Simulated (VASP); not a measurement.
**CmSe2: structure and properties in VASP**

Wanted: the relaxed cell of CmSe2 and its properties. The steps: full relaxation (r2SCAN), second relaxation, density, ELF and potential (r2SCAN), bands along the symmetry lines (r2SCAN) and total and projected DOS (r2SCAN). Left out of this account: 1 further run (orbitals: starting orbitals for a run that is left out). The start is a cell from a database of measured crystal structures.

Program: VASP 6.6.1. Level of theory: r2SCAN, spin-polarised from a ferromagnetic start; plane waves and PAW (Cm, Se). Results are calculated unless marked as measured.

### 1. The starting structure

Before any relaxation, the start is as follows. It takes space group P4/nmm (No. 129, tetragonal). Conventional cell: a = 4.096 Å, b = 4.096 Å, c = 8.369 Å, α = 90.00°, β = 90.00°, γ = 90.00°. Nearest to Cm lie 9 Se at 3.01 to 3.05 Å. Nearest to Se lie 5 Cm at 3.01 Å. Se has 4 Se at 2.90 Å and 4 Cm at 3.05 Å nearest. Farther neighbours and most contacts between anions are not listed.

Coordinates:

```xyz
6
Lattice="4.0960 0.0000 0.0000 0.0000 4.0960 0.0000 0.0000 0.0000 8.3690" Properties=species:S:1:pos:R:3 pbc="T T T"
Cm    0.0000    2.0480    6.1094
Cm    2.0480    0.0000    2.2596
Se    0.0000    2.0480    3.0965
Se    2.0480    0.0000    5.2725
Se    2.0480    2.0480    0.0000
Se    0.0000    0.0000    0.0000
```

### 2. Full relaxation (r2SCAN)

Properties are meant for the cell that this level of theory prefers, so cell and atoms are relaxed first (ISIF = 3) until forces and stress are small; EDIFFG sets the threshold. r2SCAN adds the kinetic-energy density, costs more than a GGA and is run with LASPH.

The input, INCAR:

```
SYSTEM = CmSe2
PREC = Accurate
ENCUT = 400
EDIFF = 1E-06
NELM = 150
ISMEAR = 0
SIGMA = 0.05
LREAL = .FALSE.
ALGO = Normal
METAGGA = R2SCAN
LASPH = .TRUE.
NBANDS = 40
ISPIN = 2
MAGMOM = 7 7 0 0 0 0
LMAXMIX = 6
AMIX = 0.2
BMIX = 1E-04
AMIX_MAG = 0.8
BMIX_MAG = 1E-04
LORBIT = 11
LWAVE = .FALSE.
LCHARG = .FALSE.
KPAR = 2
IBRION = 2
NSW = 60
ISIF = 3
EDIFFG = -0.01
```

The input, POSCAR:

```
CmSe2
1.0
    4.0960000000      0.0000000000      0.0000000000
    0.0000000000      4.0960000000      0.0000000000
    0.0000000000      0.0000000000      8.3690000000
Cm Se
2 4
Direct
    0.0000000000      0.5000000000      0.7300000000
    0.5000000000      0.0000000000      0.2700000000
    0.0000000000      0.5000000000      0.3700000000
    0.5000000000      0.0000000000      0.6300000000
    0.5000000000      0.5000000000      0.0000000000
    0.0000000000      0.0000000000      0.0000000000
```

The input, KPOINTS:

```
Automatic mesh
0
Gamma
7 7 4
0 0 0
```

The projector-augmented-wave data sets are Cm and Se (PBE family, release 64).

On the command line:

```console
mpirun -np 2 vasp_std
```

Output:

```text
[banner, memory and clock lines left out]
running    2 mpi-ranks, on    1 nodes
 distrk:  each k-point on    1 cores,    2 groups
 distr:  one band on    1 cores,    1 groups

 POSCAR found type information on POSCAR CmSe
 POSCAR found :  2 types and       6 ions
|                                                                             |
|               ----> ADVICE to this user running VASP <----                  |
|                                                                             |
|     You enforced a specific xc type in the INCAR file but a different       |
|     [... a line on the potential file left out ...]
|     I HOPE YOU KNOW WHAT YOU ARE DOING!                                     |
|                                                                             |

 LDA part: xc-table for (None), standard interpolation
 POSCAR, INCAR and KPOINTS ok, starting setup
 FFT: planning ... GRIDC
 FFT: planning ... GRID_SOFT
 FFT: planning ... GRID
 WAVECAR not read
 entering main loop
       N       E                     dE             d eps       ncg     rms          rms(c)
DAV:   1     0.295272474416E+03    0.29527E+03   -0.23574E+04  4800   0.151E+03
DAV:   2    -0.167985770074E+03   -0.46326E+03   -0.44483E+03  5552   0.366E+02
DAV:   3    -0.260031054387E+03   -0.92045E+02   -0.88659E+02  5424   0.152E+02
DAV:   4    -0.269313761767E+03   -0.92827E+01   -0.91981E+01  8064   0.409E+01
DAV:   5    -0.269604609380E+03   -0.29085E+00   -0.29032E+00  7440   0.671E+00    0.535E+01
DAV:   6    -0.272739058329E+03   -0.31344E+01   -0.20354E+02  8344   0.134E+02    0.818E+01
DAV:   7    -0.256388322542E+03    0.16351E+02   -0.45865E+01  7024   0.353E+01    0.446E+01
DAV:   8    -0.256469845195E+03   -0.81523E-01   -0.13552E+01  7224   0.206E+01    0.363E+01
DAV:   9    -0.257824430746E+03   -0.13546E+01   -0.37281E+00  7136   0.129E+01    0.373E+01
DAV:  10    -0.253382010555E+03    0.44424E+01   -0.11745E+01  7176   0.274E+01    0.348E+01
DAV:  11    -0.255982916642E+03   -0.26009E+01   -0.35117E+00  7528   0.101E+01    0.320E+01
DAV:  12    -0.256548879576E+03   -0.56596E+00   -0.11200E+00  7984   0.580E+00    0.259E+01
DAV:  13    -0.257023994582E+03   -0.47512E+00   -0.28262E-01  8072   0.327E+00    0.189E+01
DAV:  14    -0.256963488304E+03    0.60506E-01   -0.39550E-02  8408   0.107E+00    0.176E+01
DAV:  15    -0.256914757363E+03    0.48731E-01   -0.66870E-03  7592   0.498E-01    0.173E+01
DAV:  16    -0.256975880119E+03   -0.61123E-01   -0.43328E-01  8192   0.458E+00    0.930E+00
DAV:  17    -0.257025954933E+03   -0.50075E-01   -0.25880E-01  8560   0.348E+00    0.319E+00
DAV:  18    -0.257029593398E+03   -0.36385E-02   -0.49175E-02  7616   0.109E+00    0.290E+00
DAV:  19    -0.257006043598E+03    0.23550E-01   -0.32491E-02  8488   0.163E+00    0.247E+00
DAV:  20    -0.256997539801E+03    0.85038E-02   -0.21862E-02  8512   0.999E-01    0.188E+00
DAV:  21    -0.256997280467E+03    0.25933E-03   -0.23807E-02  7712   0.148E+00    0.931E-01
DAV:  22    -0.256997545686E+03   -0.26522E-03   -0.21391E-02  8144   0.979E-01    0.186E-01
DAV:  23    -0.256997776546E+03   -0.23086E-03   -0.43112E-03  6848   0.332E-01    0.223E-01
DAV:  24    -0.256997626139E+03    0.15041E-03   -0.49240E-04  7728   0.116E-01    0.211E-01
DAV:  25    -0.256997634721E+03   -0.85815E-05   -0.63952E-05  6544   0.498E-02    0.210E-01
DAV:  26    -0.256997605662E+03    0.29059E-04   -0.12057E-04  8248   0.118E-01    0.907E-02
DAV:  27    -0.256997599884E+03    0.57779E-05   -0.99220E-05  8008   0.717E-02    0.209E-02
DAV:  28    -0.256997599824E+03    0.60127E-07   -0.20007E-05  6144   0.200E-02    0.142E-02
DAV:  29    -0.256997598004E+03    0.18196E-05   -0.25900E-06  5136   0.147E-02    0.659E-03
DAV:  30    -0.256997597014E+03    0.98983E-06   -0.56052E-06  6520   0.114E-02
   1 F= -.25699760E+03 E0= -.25699669E+03  d E =-.256998E+03  mag=    13.9661
 curvature:   0.00 expect dE= 0.000E+00 dE for cont linesearch  0.000E+00
 trial: gam= 0.00000 g(F)=  0.131E-01 g(S)=  0.492E-01 ort = 0.000E+00 (trialstep = 0.100E+01)
 search vector abs. value=  0.623E-01
 bond charge predicted
       N       E                     dE             d eps       ncg     rms          rms(c)
DAV:   1    -0.257799335617E+03   -0.80174E+00   -0.19768E+01  7296   0.371E+01    0.139E+01
DAV:   2    -0.257324133552E+03    0.47520E+00   -0.29271E+00  6832   0.146E+01    0.743E+00
DAV:   3    -0.257072814778E+03    0.25132E+00   -0.70035E-01  8704   0.573E+00    0.452E+00
DAV:   4    -0.257007084653E+03    0.65730E-01   -0.22412E-01  8760   0.197E+00    0.246E+00
DAV:   5    -0.256968509466E+03    0.38575E-01   -0.26100E-01  9344   0.211E+00    0.107E+00
DAV:   6    -0.256982199820E+03   -0.13690E-01   -0.36219E-02  8504   0.853E-01    0.129E+00
DAV:   7    -0.256995601783E+03   -0.13402E-01   -0.37046E-02  9440   0.492E-01    0.127E+00
DAV:   8    -0.257008980390E+03   -0.13379E-01   -0.12539E-02  7568   0.747E-01    0.122E+00
DAV:   9    -0.257013572481E+03   -0.45921E-02   -0.14349E-02  9464   0.411E-01    0.108E+00
DAV:  10    -0.257014869932E+03   -0.12975E-02   -0.17335E-03  8032   0.228E-01    0.111E+00
DAV:  11    -0.257015317742E+03   -0.44781E-03   -0.75984E-04  8168   0.107E-01    0.651E-01
DAV:  12    -0.257015619143E+03   -0.30140E-03   -0.44393E-04  8152   0.170E-01    0.187E-01
DAV:  13    -0.257015627491E+03   -0.83480E-05   -0.21352E-04  8784   0.685E-02    0.513E-02
DAV:  14    -0.257015626248E+03    0.12422E-05   -0.33488E-05  9000   0.217E-02    0.307E-02
DAV:  15    -0.257015617727E+03    0.85217E-05   -0.72029E-06  6440   0.112E-02    0.139E-02
DAV:  16    -0.257015617593E+03    0.13378E-06   -0.13465E-06  4088   0.718E-03
   2 F= -.25701562E+03 E0= -.25701476E+03  d E =-.180206E-01  mag=    13.9694
[...]
3 F= -.25701943E+03 E0= -.25701857E+03  d E =-.218301E-01  mag=    13.9693
[...]
4 F= -.25702331E+03 E0= -.25702244E+03  d E =-.388088E-02  mag=    13.9769
[...]
5 F= -.25702385E+03 E0= -.25702310E+03  d E =-.441940E-02  mag=    13.9874
[...]
6 F= -.25702432E+03 E0= -.25702355E+03  d E =-.477250E-03  mag=    13.9861
 trial-energy change:   -0.000477  1 .order   -0.000554   -0.000759   -0.000350
 step:   1.9293(harm=  1.9293)  dis= 0.00565  next Energy=  -257.024551 (dE=-0.705E-03)
 bond charge predicted
       N       E                     dE             d eps       ncg     rms          rms(c)
DAV:   1    -0.257022159407E+03    0.21635E-02   -0.12252E-01  5840   0.325E+00    0.474E-01
DAV:   2    -0.257024990403E+03   -0.28310E-02   -0.21470E-02  5448   0.731E-01    0.251E-01
DAV:   3    -0.257024802717E+03    0.18769E-03   -0.94535E-04  7704   0.185E-01    0.152E-01
DAV:   4    -0.257024487626E+03    0.31509E-03   -0.26539E-04  7824   0.144E-01    0.906E-02
DAV:   5    -0.257024417801E+03    0.69825E-04   -0.21266E-04  7200   0.996E-02    0.627E-02
DAV:   6    -0.257024425998E+03   -0.81974E-05   -0.10364E-04  7872   0.623E-02    0.310E-02
DAV:   7    -0.257024428238E+03   -0.22397E-05   -0.24617E-05  6744   0.267E-02    0.223E-02
DAV:   8    -0.257024430418E+03   -0.21800E-05   -0.95905E-06  6160   0.186E-02    0.149E-02
DAV:   9    -0.257024432386E+03   -0.19683E-05   -0.27675E-06  4416   0.890E-03    0.112E-02
DAV:  10    -0.257024433158E+03   -0.77172E-06   -0.89733E-07  3064   0.538E-03
   7 F= -.25702443E+03 E0= -.25702364E+03  d E =-.586619E-03  mag=    13.9847
 curvature:  -1.10 expect dE=-0.174E-04 dE for cont linesearch -0.165E-05
 trial: gam= 0.06029 g(F)=  0.137E-04 g(S)=  0.202E-05 ort =-0.354E-04 (trialstep = 0.122E+01)
 search vector abs. value=  0.145E-04
 reached required accuracy - stopping structural energy minimisation
```

Run time: 28 min. Hardware: 2 MPI ranks of Intel Xeon 6975P-C (Granite Rapids), shared host; peak memory 0.82 GiB.

The logs omit lines about the potential files and the build; timing stands in the text.

Parts of OUTCAR (step 2):

```text
ion  position               nearest neighbor table
   1  0.000  0.500  0.730-   3 3.01   4 3.01   4 3.01   4 3.01   4 3.01   6 3.05   6 3.05   5 3.05
                             5 3.05
   2  0.500  0.000  0.270-   4 3.01   3 3.01   3 3.01   3 3.01   3 3.01   5 3.05   6 3.05   6 3.05
                             5 3.05
   3  0.000  0.500  0.370-   1 3.01   2 3.01   2 3.01   2 3.01   2 3.01
   4  0.500  0.000  0.630-   2 3.01   1 3.01   1 3.01   1 3.01   1 3.01
   5  0.500  0.500  0.000-   1 3.05   2 3.05   2 3.05   1 3.05
   6  0.000  0.000  0.000-   1 3.05   2 3.05   1 3.05   2 3.05

  LATTYP: Found a simple tetragonal cell.
 ALAT       =     4.0960000000
 C/A-ratio  =     2.0432128906

 Subroutine GETGRP returns: Found 16 space group operations
 (whereof  8 operations were pure point group operations)

The static configuration has the point symmetry D_2d.
 The point group associated with its full space group is D_4h.

 Found     30 irreducible k-points:

   k-points           NKPTS =     30   k-points in BZ     NKDIM =     30   number of bands    NBANDS=     40

   dimension x,y,z NGX =    28 NGY =   28 NGZ =   56
   dimension x,y,z NGXF=    56 NGYF=   56 NGZF=  112

   ENCUT  =  400.0 eV  29.40 Ry    5.42 a.u.   6.68  6.68 13.65*2*pi/ulx,y,z

   NELECT =      60.0000    total number of electrons

 k-points in reciprocal lattice and weights: Automatic mesh
   0.00000000  0.00000000  0.00000000       0.005
   0.14285714  0.00000000  0.00000000       0.020
   0.28571429  0.00000000  0.00000000       0.020
   0.42857143  0.00000000  0.00000000       0.020
   0.14285714  0.14285714  0.00000000       0.020
   0.28571429  0.14285714  0.00000000       0.041
   0.42857143  0.14285714  0.00000000       0.041
   0.28571429  0.28571429  0.00000000       0.020
   0.42857143  0.28571429  0.00000000       0.041
[...]
0.42857143  0.28571429  0.50000000       0.041
   0.42857143  0.42857143  0.50000000       0.020

 average (electrostatic) potential at core
       1 -92.8342       2 -92.8342       3 -55.0145       4 -55.0145       5 -56.0602
       6 -56.0602

 E-fermi :   7.3431

 spin component 1
 k-point     1 :       0.0000    0.0000    0.0000
  band No.  band energies     occupation
    ...
     33       4.9859      1.00000
     34       6.2871      1.00000
     35       6.2871      1.00000
     36       6.3080      1.00000
     37       7.1070      1.00000
     38       8.1097      0.00000
     39       8.1097      0.00000
     40       9.0338      0.00000

 k-point     2 :       0.1429    0.0000    0.0000
  band No.  band energies     occupation
    ...
     32       4.7010      1.00000
     33       4.8560      1.00000
     34       5.8138      1.00000
     35       5.8225      1.00000
     36       6.3663      1.00000
     37       7.5626      0.00000
     38       7.5958      0.00000
     39       7.7412      0.00000
     40       9.3074      0.00000

 k-point     3 :       0.2857    0.0000    0.0000
  band No.  band energies     occupation
    ...
     34       5.0001      1.00000
     35       5.4130      1.00000
     36       6.1942      1.00000
     37       6.3868      1.00000
     38       6.4775      1.00000
     39       9.0699      0.00000
     40       9.3995      0.00000

 k-point     4 :       0.4286    0.0000    0.0000
  band No.  band energies     occupation
    ...
     34       4.6500      1.00000
     35       5.2282      1.00000
     36       5.2342      1.00000
     37       5.2897      1.00000
     38       5.6608      1.00000
     39       9.6729      0.00000
     40       9.8680      0.00000

 k-point     5 :       0.1429    0.1429    0.0000
  band No.  band energies     occupation
    ...
     33       4.7958      1.00000
     34       4.8746      1.00000
     35       6.1364      1.00000
     36       6.1755      1.00000
     37       6.3004      1.00000
     38       8.1548      0.00000
     39       8.3681      0.00000
     40       9.5124      0.00000

 k-point     6 :       0.2857    0.1429    0.0000
  band No.  band energies     occupation
    ...
     33       4.6426      1.00000
     34       4.8659      1.00000
     35       4.9087      1.00000
     36       5.6805      1.00000
     37       5.9931      1.00000
     38       8.0453      0.00000
     39       9.1608      0.00000
     40       9.8054      0.00000

  Total       -0.0108358     -0.0108358     -0.0040149      0.0000000      0.0000000      0.0000000
  in kB       -0.1213465     -0.1213465     -0.0449616      0.0000000      0.0000000      0.0000000
  external PRESSURE =      -0.0958849 kB  Pullay stress =       0.0000000 kB

  energy-cutoff  :      400.00
  volume of cell :      143.07
      direct lattice vectors                 reciprocal lattice vectors
     4.113869793  0.000000000  0.000000000     0.243080129  0.000000000  0.000000000
     0.000000000  4.113869793 -0.000000000     0.000000000  0.243080129 -0.000000000
     0.000000000  0.000000000  8.453641685     0.000000000  0.000000000  0.118292215

 POSITION                                       TOTAL-FORCE (eV/Angst)
 -----------------------------------------------------------------------------------
      0.00000      2.05693      6.13677        -0.000000      0.000000      0.006954
      2.05693      4.11387      2.31687        -0.000000     -0.000000     -0.006954
      0.00000      2.05693      3.11822        -0.000000     -0.000000     -0.009694
      2.05693      4.11387      5.33542         0.000000      0.000000      0.009694
      2.05693      2.05693     -0.00000         0.000000     -0.000000      0.000000
      0.00000      0.00000     -0.00000        -0.000000     -0.000000      0.000000
 -----------------------------------------------------------------------------------
    total drift:                               -0.000000      0.000000     -0.000000

  FREE ENERGIE OF THE ION-ELECTRON SYSTEM (eV)
  ---------------------------------------------------
  free  energy   TOTEN  =      -257.0244331579 eV

  energy  without entropy=     -257.0228501749  energy(sigma->0) =     -257.02364167

 reached required accuracy - stopping structural energy minimisation

 total charge
# of ion       s       p       d       f       tot
--------------------------------------------------
    1        2.129   6.332   0.625   7.011  16.097
    2        2.129   6.332   0.625   7.011  16.097
    3        1.435   2.512   0.017   0.000   3.964
    4        1.435   2.512   0.017   0.000   3.964
    5        1.498   2.297   0.042   0.000   3.838
    6        1.498   2.297   0.042   0.000   3.838
--------------------------------------------------
tot         10.125  22.282   1.368  14.022  47.798

 magnetization (x)
# of ion       s       p       d       f       tot
--------------------------------------------------
    1        0.023  -0.365   0.133   6.754   6.546
    2        0.023  -0.365   0.133   6.754   6.546
    3       -0.002  -0.047   0.004   0.000  -0.045
    4       -0.002  -0.047   0.004   0.000  -0.045
    5        0.003  -0.026   0.002   0.000  -0.022
    6        0.003  -0.026   0.002   0.000  -0.022
--------------------------------------------------
tot          0.046  -0.876   0.279  13.508  12.957

[... 6 further parts left out ...]
```

CONTCAR:

```
CmSe2
   1.00000000000000
     4.1138697932136274    0.0000000000000000    0.0000000000000000
     0.0000000000000000    4.1138697932136274   -0.0000000000000000
     0.0000000000000000    0.0000000000000000    8.4536416848122951
  Cm              Se
     2     4
Direct
     0.0000000000000000    0.5000000000000000    0.7259318028736976
     0.5000000000000000    1.0000000000000000    0.2740681971263022
     0.0000000000000000    0.5000000000000000    0.3688611426333839
     0.5000000000000000    1.0000000000000000    0.6311388573666161
     0.5000000000000000    0.5000000000000000    0.0000000000000000
     0.0000000000000000    0.0000000000000000    0.0000000000000000
```

The magnetic state follows from one typed start and may not be the lowest. The k-mesh is coarse for a metal. Without U or exact exchange the f electrons of Cm come out too delocalised, which can shrink the cell and pin f bands at the Fermi level. The PAW data sets were made with PBE, which is usual practice but a small mismatch for other functionals. The run keeps the 16 symmetry operations of its start, so it cannot find a distortion of lower symmetry.

Relaxation path:

| step | energy less that of the first step (eV) | largest force (eV/Å) | pressure (GPa) | volume (Å³) |
| --- | --- | --- | --- | --- |
| 1 | 0.0000 | 0.3557 | 1.54 | 140.41 |
| 2 | -0.0180 | 0.1375 | -1.09 | 145.04 |
| 3 | -0.0218 | 0.1990 | -0.32 | 143.65 |
| 4 | -0.0257 | 0.0811 | -0.08 | 143.22 |
| 5 | -0.0263 | 0.0315 | 0.03 | 142.99 |
| 6 | -0.0267 | 0.0112 | 0.02 | 143.03 |
| 7 | -0.0268 | 0.0097 | -0.01 | 143.07 |

| conventional cell, symmetrised | before | after | change |
| --- | --- | --- | --- |
| a (Å) | 4.096 | 4.114 | +0.4 % |
| b (Å) | 4.096 | 4.114 | +0.4 % |
| c (Å) | 8.369 | 8.454 | +1.0 % |
| volume (Å³/atom) | 23.40 | 23.84 | +1.9 % |

The atoms that moved most (Å, as changes of fractional coordinates times the final cell):

| atom | dx | dy | dz | length |
| --- | --- | --- | --- | --- |
| Cm1 | 0.000 | 0.000 | -0.034 | 0.034 |
| Cm2 | 0.000 | 0.000 | 0.034 | 0.034 |
| Se3 | 0.000 | 0.000 | -0.010 | 0.010 |
| Se4 | 0.000 | 0.000 | 0.010 | 0.010 |

The relaxed structure:

```xyz
6
Lattice="4.1139 0.0000 0.0000 0.0000 4.1139 0.0000 0.0000 0.0000 8.4536" Properties=species:S:1:pos:R:3 pbc="T T T"
Cm    0.0000    2.0569    6.1368
Cm    2.0569    0.0000    2.3169
Se    0.0000    2.0569    3.1182
Se    2.0569    0.0000    5.3354
Se    2.0569    2.0569    0.0000
Se    0.0000    0.0000    0.0000
```

Numbers from this step:

```
electrons                                         : 60
bands                                             : 40
irreducible k-points                              : 30
symmetry operations                               : 16
free energy (TOTEN)                               : -257.0244 eV
energy at zero smearing                           : -257.0236 eV
Fermi energy                                      : 7.343 eV
pressure                                          : -0.009588 GPa
moment of the cell, from the last line of the log : 13.98 μB
metallic                                          : yes
SCF cycles over all ionic steps                   : 106
```

Spin moment in the PAW sphere by atom:

| atom | spin moment in the PAW sphere (μB) |
| --- | --- |
| Cm1 | 6.55 |
| Cm2 | 6.55 |
| Se3 | -0.04 |
| Se4 | -0.04 |
| Se5 | -0.02 |
| Se6 | -0.02 |

It ends with a largest force of 0.010 eV/Å and a pressure of -0.01 GPa. The volume lies +1.9 % from that of the database's start.

(Continued in part 2 of 5.)

[Lines on the potential files, build, host, timing and source positions are cut from VASP's logs without a mark.]

[Logs are printed without paths, hosts, clocks, repeated set-up lines and the standing remarks that a program may print on its own settings, such as how far it seeks lower states.]

[Hosts, paths, dates, database ids (printed as entryN), source tags and the programs' standing remarks are cut or masked in the printed files.]

[A measured line is paired with the nearest computed mode of its activity, which favours agreement.]

[In band tables of VASP the shares of atoms and orbitals are scaled to a sum of 1 inside the atoms' spheres.]
